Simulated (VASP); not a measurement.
# TiAu with r2SCAN: from relaxation to properties

Wanted: the relaxed cell of TiAu and its properties. The steps: relaxing cell and atoms (r2SCAN), density, ELF and potential (r2SCAN), bands along the symmetry lines (r2SCAN), density of states (r2SCAN), vibrations at Γ (r2SCAN), volume scan with r2SCAN and fit for r2SCAN. Left out of this account: 1 further run (core levels: core levels are not valid at this level). The start is a computed cell from the Materials Project.

Program: VASP 6.6.1. Level of theory: r2SCAN; plane waves and PAW (Ti_sv, Au). Results are calculated unless marked as measured.

## Step 1: The starting structure

Before any relaxation, the start is as follows. The structure is orthorhombic, space group Pmma (No. 51). Conventional cell: a = 4.615 Å, b = 2.955 Å, c = 4.948 Å, α = 90.00°, β = 90.00°, γ = 90.00°. Ti has 8 Au at 2.83 to 2.90 Å and 4 Ti at 2.91 to 2.96 Å nearest. Nearest to Au lie 8 Ti at 2.83 to 2.90 Å and 4 Au at 2.89 to 2.96 Å. Farther neighbours are not listed.

Coordinates:

```xyz
4
Lattice="4.6151 0.0000 0.0000 0.0000 2.9552 0.0000 0.0000 0.0000 4.9475" Properties=species:S:1:pos:R:3 pbc="T T T"
Ti    1.1538    0.0000    4.0579
Ti    3.4613    0.0000    0.8896
Au    1.1538    1.4776    1.6035
Au    3.4613    1.4776    3.3440
```

## Step 2: Relaxing cell and atoms (r2SCAN)

Properties are meant for the cell that this level of theory prefers, so cell and atoms are relaxed first (ISIF = 3) until forces and stress are small; EDIFFG sets the threshold. r2SCAN adds the kinetic-energy density, costs more than a GGA and is run with LASPH.

INCAR

```
SYSTEM = TiAu
PREC = Accurate
ENCUT = 400
EDIFF = 1E-06
NELM = 100
ISMEAR = 1
SIGMA = 0.2
LREAL = .FALSE.
ALGO = Normal
METAGGA = R2SCAN
LASPH = .TRUE.
NBANDS = 29
LORBIT = 11
LWAVE = .FALSE.
LCHARG = .FALSE.
KPAR = 4
IBRION = 2
NSW = 60
ISIF = 3
EDIFFG = -0.01
```

POSCAR

```
TiAu
1.0
    4.6150713700      0.0000000000      0.0000000000
    0.0000000000      2.9551944000      0.0000000000
    0.0000000000      0.0000000000      4.9475130000
Ti Au
2 2
Direct
    0.2500000000      0.0000000000      0.8201905100
    0.7500000000      0.0000000000      0.1798094900
    0.2500000000      0.5000000000      0.3241104800
    0.7500000000      0.5000000000      0.6758895200
```

KPOINTS

```
Automatic mesh
0
Gamma
4 7 4
0 0 0
```

The projector-augmented-wave data sets are Ti_sv and Au (PBE family, release 64).

Command:

```sh
$ mpirun -np 4 vasp_std
```

The program printed:

```text
[banner, memory and clock lines left out]
running    4 mpi-ranks, on    1 nodes
 distrk:  each k-point on    1 cores,    4 groups
 distr:  one band on    1 cores,    1 groups

 POSCAR found type information on POSCAR TiAu
 POSCAR found :  2 types and       4 ions
|                                                                             |
|               ----> ADVICE to this user running VASP <----                  |
|                                                                             |
|     You enforced a specific xc type in the INCAR file but a different       |
|     [... a line on the potential file left out ...]
|     I HOPE YOU KNOW WHAT YOU ARE DOING!                                     |
|                                                                             |

 LDA part: xc-table for (None), standard interpolation
 POSCAR, INCAR and KPOINTS ok, starting setup
 FFT: planning ... GRIDC
 FFT: planning ... GRID_SOFT
 FFT: planning ... GRID
 WAVECAR not read
 entering main loop
       N       E                     dE             d eps       ncg     rms          rms(c)
DAV:   1     0.372039831658E+03    0.37204E+03   -0.20727E+04  2088   0.159E+03
DAV:   2    -0.912535117110E+02   -0.46329E+03   -0.44619E+03  2178   0.477E+02
DAV:   3    -0.142566339113E+03   -0.51313E+02   -0.49799E+02  3565   0.137E+02
DAV:   4    -0.145981322608E+03   -0.34150E+01   -0.33571E+01  2780   0.323E+01
DAV:   5    -0.146175474064E+03   -0.19415E+00   -0.19403E+00  2925   0.642E+00    0.183E+01
DAV:   6    -0.128381796428E+03    0.17794E+02   -0.26962E+01  2421   0.468E+01    0.649E+00
DAV:   7    -0.128626640933E+03   -0.24484E+00   -0.12564E+00  2901   0.686E+00    0.314E+00
DAV:   8    -0.128641368004E+03   -0.14727E-01   -0.23217E-01  2663   0.390E+00    0.227E+00
DAV:   9    -0.128628662210E+03    0.12706E-01   -0.66549E-02  2929   0.177E+00    0.431E-01
DAV:  10    -0.128629802613E+03   -0.11404E-02   -0.47534E-03  2858   0.436E-01    0.781E-02
DAV:  11    -0.128629887691E+03   -0.85078E-04   -0.48055E-04  3262   0.126E-01    0.322E-02
DAV:  12    -0.128629889389E+03   -0.16982E-05   -0.48697E-05  2666   0.533E-02    0.131E-02
DAV:  13    -0.128629889306E+03    0.82865E-07   -0.72140E-06  2765   0.158E-02
   1 F= -.12862989E+03 E0= -.12862111E+03  d E =-.128630E+03
 curvature:   0.00 expect dE= 0.000E+00 dE for cont linesearch  0.000E+00
 trial: gam= 0.00000 g(F)=  0.169E-01 g(S)=  0.361E-01 ort = 0.000E+00 (trialstep = 0.100E+01)
 search vector abs. value=  0.530E-01
 bond charge predicted
       N       E                     dE             d eps       ncg     rms          rms(c)
DAV:   1    -0.129179027037E+03   -0.54914E+00   -0.18213E+01  2312   0.514E+01    0.549E+00
DAV:   2    -0.128673089055E+03    0.50594E+00   -0.29444E+00  2208   0.145E+01    0.219E+00
DAV:   3    -0.128639829726E+03    0.33259E-01   -0.43666E-01  3016   0.462E+00    0.851E-01
DAV:   4    -0.128635387189E+03    0.44425E-02   -0.75217E-02  2696   0.194E+00    0.751E-01
DAV:   5    -0.128637750268E+03   -0.23631E-02   -0.13517E-02  3575   0.571E-01    0.265E-01
DAV:   6    -0.128640430449E+03   -0.26802E-02   -0.79693E-03  2977   0.408E-01    0.178E-01
DAV:   7    -0.128640868284E+03   -0.43783E-03   -0.13644E-03  3056   0.233E-01    0.436E-02
DAV:   8    -0.128640894273E+03   -0.25990E-04   -0.17178E-04  2922   0.860E-02    0.766E-03
DAV:   9    -0.128640893226E+03    0.10472E-05   -0.34234E-06  2023   0.164E-02    0.253E-03
DAV:  10    -0.128640892963E+03    0.26300E-06   -0.47566E-07  1339   0.528E-03
   2 F= -.12864089E+03 E0= -.12863346E+03  d E =-.110037E-01
[... from here on, the cycles between the ionic steps are left out ...]
   3 F= -.12864687E+03 E0= -.12863885E+03  d E =-.169792E-01
   4 F= -.12866234E+03 E0= -.12865618E+03  d E =-.154712E-01
   5 F= -.12866715E+03 E0= -.12866334E+03  d E =-.202803E-01
   6 F= -.12866942E+03 E0= -.12866499E+03  d E =-.226862E-02
   7 F= -.12867043E+03 E0= -.12866540E+03  d E =-.327965E-02
   8 F= -.12867114E+03 E0= -.12866607E+03  d E =-.715208E-03
   9 F= -.12867241E+03 E0= -.12866732E+03  d E =-.197721E-02
  10 F= -.12867208E+03 E0= -.12866738E+03  d E =-.165021E-02
  11 F= -.12867275E+03 E0= -.12866776E+03  d E =-.232121E-02
  12 F= -.12867325E+03 E0= -.12866826E+03  d E =-.499307E-03
  13 F= -.12867413E+03 E0= -.12866915E+03  d E =-.137835E-02
  14 F= -.12867421E+03 E0= -.12866923E+03  d E =-.145999E-02
  15 F= -.12867449E+03 E0= -.12866952E+03  d E =-.280425E-03
  16 F= -.12867453E+03 E0= -.12866956E+03  d E =-.316656E-03
  17 F= -.12867453E+03 E0= -.12866956E+03  d E =-.316478E-03
  18 F= -.12867457E+03 E0= -.12866960E+03  d E =-.480912E-04
  19 F= -.12867468E+03 E0= -.12866971E+03  d E =-.152408E-03
  20 F= -.12867470E+03 E0= -.12866978E+03  d E =-.174697E-03
  21 F= -.12867472E+03 E0= -.12866978E+03  d E =-.196557E-03
  22 F= -.12867478E+03 E0= -.12866988E+03  d E =-.559381E-04
  23 F= -.12867481E+03 E0= -.12867002E+03  d E =-.841926E-04
  24 F= -.12867481E+03 E0= -.12867000E+03  d E =-.885287E-04
 curvature:  -1.56 expect dE=-0.203E-03 dE for cont linesearch -0.179E-05
 trial: gam= 1.20017 g(F)=  0.942E-05 g(S)=  0.121E-03 ort =-0.167E-04 (trialstep = 0.435E+00)
 search vector abs. value=  0.439E-03
 bond charge predicted
       N       E                     dE             d eps       ncg     rms          rms(c)
DAV:   1    -0.128674955245E+03   -0.14472E-03   -0.21476E-02  2153   0.132E+00    0.107E-01
DAV:   2    -0.128674864235E+03    0.91011E-04   -0.15045E-03  2151   0.298E-01    0.462E-02
DAV:   3    -0.128674843987E+03    0.20247E-04   -0.17759E-04  3074   0.981E-02    0.174E-02
DAV:   4    -0.128674841843E+03    0.21448E-05   -0.32699E-05  2755   0.409E-02    0.127E-02
DAV:   5    -0.128674843639E+03   -0.17961E-05   -0.44299E-06  2308   0.130E-02    0.419E-03
DAV:   6    -0.128674844867E+03   -0.12289E-05   -0.24957E-06  1890   0.789E-03    0.308E-03
DAV:   7    -0.128674845184E+03   -0.31635E-06   -0.30266E-07  1099   0.344E-03
  25 F= -.12867485E+03 E0= -.12867009E+03  d E =-.340248E-04
 trial-energy change:   -0.000034  1 .order   -0.000032   -0.000048   -0.000015
 step:   0.6402(harm=  0.6402)  dis= 0.00147  next Energy=  -128.674847 (dE=-0.355E-04)
 reached required accuracy - stopping structural energy minimisation
```

The job ended after 9.8 min (4 MPI ranks of Intel Xeon Platinum 8375C at 2.90GHz (Ice Lake), shared host; peak memory 0.75 GiB).

The logs omit lines about the potential files and the build; timing stands in the text.

OUTCAR, selected parts (step 2):

```text
ion  position               nearest neighbor table
   1  0.250  0.000  0.820-   4 2.83   4 2.83   4 2.83   4 2.83   3 2.86   3 2.86   3 2.90   3 2.90
                             2 2.91   2 2.91
   2  0.750  0.000  0.180-   3 2.83   3 2.83   3 2.83   3 2.83   4 2.86   4 2.86   4 2.90   4 2.90
                             1 2.91   1 2.91
   3  0.250  0.500  0.324-   2 2.83   2 2.83   2 2.83   2 2.83   1 2.86   1 2.86   4 2.89   4 2.89
                             1 2.90   1 2.90
   4  0.750  0.500  0.676-   1 2.83   1 2.83   1 2.83   1 2.83   2 2.86   2 2.86   3 2.89   3 2.89
                             2 2.90   2 2.90

  LATTYP: Found a simple orthorhombic cell.
 ALAT       =     2.9551944000
 B/A-ratio  =     1.5616811435
 C/A-ratio  =     1.6741751406

 Subroutine GETGRP returns: Found  8 space group operations
 (whereof  4 operations were pure point group operations)

The static configuration has the point symmetry C_2h.
 The point group associated with its full space group is D_2h.

 Found     36 irreducible k-points:

   k-points           NKPTS =     36   k-points in BZ     NKDIM =     36   number of bands    NBANDS=     29

   dimension x,y,z NGX =    30 NGY =   20 NGZ =   32
   dimension x,y,z NGXF=    60 NGYF=   40 NGZF=   64

   ENCUT  =  400.0 eV  29.40 Ry    5.42 a.u.   7.53  4.82  8.07*2*pi/ulx,y,z

   NELECT =      46.0000    total number of electrons

 k-points in reciprocal lattice and weights: Automatic mesh
   0.00000000  0.00000000  0.00000000       0.009
   0.25000000  0.00000000  0.00000000       0.018
   0.50000000  0.00000000  0.00000000       0.009
   0.00000000  0.14285714  0.00000000       0.018
   0.25000000  0.14285714  0.00000000       0.036
   0.50000000  0.14285714  0.00000000       0.018
   0.00000000  0.28571429  0.00000000       0.018
   0.25000000  0.28571429  0.00000000       0.036
   0.50000000  0.28571429  0.00000000       0.018
[...]
0.25000000  0.42857143  0.50000000       0.036
   0.50000000  0.42857143  0.50000000       0.018

 average (electrostatic) potential at core
       1 -76.3231       2 -76.3231       3 -70.2014       4 -70.2014

 E-fermi :   9.6351

 k-point     1 :       0.0000    0.0000    0.0000
  band No.  band energies     occupation
    ...
     20       6.5898      2.00000
     21       8.3226      2.00000
     22       9.0077      2.00009
     23       9.4307      2.05447
     24       9.6813      0.61978
     25       9.8361     -0.05134
     26      11.4520     -0.00000
     27      11.8188     -0.00000
     28      11.8271     -0.00000
     29      12.0315     -0.00000

 k-point     2 :       0.2500    0.0000    0.0000
  band No.  band energies     occupation
    ...
     20       5.8871      2.00000
     21       8.3640      2.00000
     22       9.0461      2.00025
     23       9.4065      2.06860
     24       9.6483      0.88802
     25      10.0589     -0.01068
     26      11.1618     -0.00000
     27      11.5650     -0.00000
     28      11.7387     -0.00000
     29      11.8649     -0.00000

 k-point     3 :       0.5000    0.0000    0.0000
  band No.  band energies     occupation
    ...
     18       4.9099      2.00000
     19       5.4447      2.00000
     20       5.4447      2.00000
     21       8.9089      2.00000
     22       8.9089      2.00000
     23       9.7609      0.13445
     24       9.7609      0.13445
     25      10.0840     -0.00671
     26      10.0840     -0.00671
     27      11.3716     -0.00000
    ...

  Total       -0.0055707     -0.0275490     -0.0220365      0.0000000      0.0000000     -0.0000000
  in kB       -0.1335362     -0.6603867     -0.5282452      0.0000000      0.0000000     -0.0000000
  external PRESSURE =      -0.4407227 kB  Pullay stress =       0.0000000 kB

  energy-cutoff  :      400.00
  volume of cell :       66.84
      direct lattice vectors                 reciprocal lattice vectors
     4.640666155  0.000000000  0.000000000     0.215486304  0.000000000 -0.000000000
     0.000000000  2.954160075  0.000000000     0.000000000  0.338505692  0.000000000
     0.000000000  0.000000000  4.875320416    -0.000000000  0.000000000  0.205114724

 POSITION                                       TOTAL-FORCE (eV/Angst)
 -----------------------------------------------------------------------------------
      1.16017      0.00000      3.92049         0.000000      0.000000      0.001343
      3.48050      0.00000      0.95483        -0.000000      0.000000     -0.001343
      1.16017      1.47708      1.52661        -0.000000     -0.000000     -0.004704
      3.48050      1.47708      3.34871         0.000000      0.000000      0.004704
 -----------------------------------------------------------------------------------
    total drift:                                0.000000     -0.000000      0.000000

  FREE ENERGIE OF THE ION-ELECTRON SYSTEM (eV)
  ---------------------------------------------------
  free  energy   TOTEN  =      -128.6748451839 eV

  energy  without entropy=     -128.6605665787  energy(sigma->0) =     -128.67008565

 reached required accuracy - stopping structural energy minimisation

 total charge
# of ion       s       p       d       tot
------------------------------------------
    1        2.182   6.123   1.813  10.118
    2        2.182   6.123   1.813  10.118
    3        0.726   0.540   8.582   9.848
    4        0.726   0.540   8.582   9.848
--------------------------------------------------
tot          5.818  13.325  20.789  39.931

[... 3 further parts left out ...]
```

CONTCAR:

```
TiAu
   1.00000000000000
     4.6406661553698303    0.0000000000000000    0.0000000000000000
     0.0000000000000000    2.9541600753877333    0.0000000000000000
     0.0000000000000000    0.0000000000000000    4.8753204161039578
  Ti              Au
     2     2
Direct
     0.2500000000000000    0.0000000000000000    0.8041505830530211
     0.7500000000000000    0.0000000000000000    0.1958494169469790
     0.2500000000000000    0.5000000000000000    0.3131311300206005
     0.7500000000000000    0.5000000000000000    0.6868688699793992
```

The k-mesh is coarse for a metal. The PAW data sets were made with PBE, which is usual practice but a small mismatch for other functionals. The run keeps the 8 symmetry operations of its start, so it cannot find a distortion of lower symmetry.

Step by step (22 of 25):

```csv
step,energy less that of the first step (eV),largest force (eV/Å),pressure (GPa),volume (Å³)
1,0.0000,0.3818,-2.18,67.48
2,-0.0110,0.1962,3.40,65.26
3,-0.0170,0.2739,1.24,66.07
4,-0.0325,0.1373,0.67,66.33
6,-0.0395,0.0574,-0.29,66.79
7,-0.0405,0.0955,-1.06,67.14
8,-0.0413,0.0982,-0.93,67.09
9,-0.0425,0.1074,-0.54,66.95
10,-0.0422,0.1312,0.27,66.66
11,-0.0429,0.1146,-0.21,66.84
12,-0.0434,0.1002,-0.14,66.79
14,-0.0443,0.0371,0.37,66.62
15,-0.0446,0.0249,0.10,66.74
16,-0.0446,0.0188,-0.03,66.80
17,-0.0446,0.0178,-0.05,66.81
18,-0.0447,0.0170,-0.03,66.80
19,-0.0448,0.0199,0.00,66.80
20,-0.0448,0.0256,0.08,66.79
22,-0.0449,0.0182,0.00,66.82
23,-0.0449,0.0076,-0.16,66.89
24,-0.0449,0.0096,-0.14,66.87
25,-0.0450,0.0047,-0.04,66.84
```

```csv
"conventional cell, symmetrised",before,after,change
a (Å),4.615,4.641,+0.6 %
b (Å),2.955,2.954,-0.0 %
c (Å),4.948,4.875,-1.5 %
volume (Å³/atom),16.87,16.71,-0.9 %
```

The atoms that moved most (Å, as changes of fractional coordinates times the final cell):

```csv
atom,dx,dy,dz,length
Ti2,0.000,0.000,0.078,0.078
Ti1,0.000,0.000,-0.078,0.078
Au3,0.000,0.000,-0.054,0.054
Au4,0.000,0.000,0.054,0.054
```

Final coordinates:

```xyz
4
Lattice="4.6407 0.0000 0.0000 0.0000 2.9542 0.0000 0.0000 0.0000 4.8753" Properties=species:S:1:pos:R:3 pbc="T T T"
Ti    1.1602    0.0000    3.9205
Ti    3.4805    0.0000    0.9548
Au    1.1602    1.4771    1.5266
Au    3.4805    1.4771    3.3487
```

Numbers from this step:

| Property | Result |
| --- | --- |
| electrons | 46 |
| bands | 29 |
| irreducible k-points | 36 |
| symmetry operations | 8 |
| free energy (TOTEN) | -128.6748 eV |
| energy at zero smearing | -128.6701 eV |
| Fermi energy | 9.635 eV |
| pressure | -0.04407 GPa |
| metallic | yes |
| SCF cycles over all ionic steps | 178 |

It ends with a largest force of 0.005 eV/Å and a pressure of -0.04 GPa.

[end of part 1 of 6]

[Lines on the potential files, build, host, timing and source positions are cut from VASP's logs without a mark.]

[Logs are printed without paths, hosts, clocks, repeated set-up lines and the standing remarks that a program may print on its own settings, such as how far it seeks lower states.]

[Hosts, paths, dates, database ids (printed as entryN), source tags and the programs' standing remarks are cut or masked in the printed files.]

[A measured line is paired with the nearest computed mode of its activity, which favours agreement.]

[In band tables of VASP the shares of atoms and orbitals are scaled to a sum of 1 inside the atoms' spheres.]
